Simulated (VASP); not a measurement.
A convergence study with VASP on AuZn (CsCl type): one setting is varied, all else stays as given below, so the limit is that of these other settings. Each run relaxes cell and ions from the cell shown.

```xyz
2
Lattice="3.1500 0.0000 0.0000 0.0000 3.1500 0.0000 0.0000 0.0000 3.1500" Properties=species:S:1:pos:R:3 pbc="T T T"
Zn     1.5750     1.5750     1.5750
Au     0.0000     0.0000     0.0000
```

Computed with PBE GGA, VASP's PBE PAW potentials (set 64) (plane waves; VASP). The tightest run used: 550 eV cut-off, 16×16×16 Γ-centred mesh, first-order Methfessel-Paxton smearing of 0.10 eV, potentials Zn Au.

```csv
setting,relaxed volume (Å³/atom),E (eV/atom),irreducible k-points
2×2×2 mesh,16.047,-2.0633,4
3×3×3 mesh,15.907,-2.2428,4
4×4×4 mesh,16.166,-2.3531,10
5×5×5 mesh,16.264,-2.3852,10
6×6×6 mesh,16.251,-2.3508,20
```

Question: These are the cheaper rows. Estimate the results at 16×16×16 mesh, and how far the last row shown lies from them.

Answer: 
```json
[
 {"quantity": "relaxed volume (Å³/atom)", "tightest run": "16.193", "last row shown is off by": "0.059"},
 {"quantity": "E (eV/atom)", "tightest run": "-2.3751", "last row shown is off by": "0.0243"}
]
```

The compound is AuZn in the CsCl type structure. The electron count is odd and the run is not spin-polarised, which forces a metal.
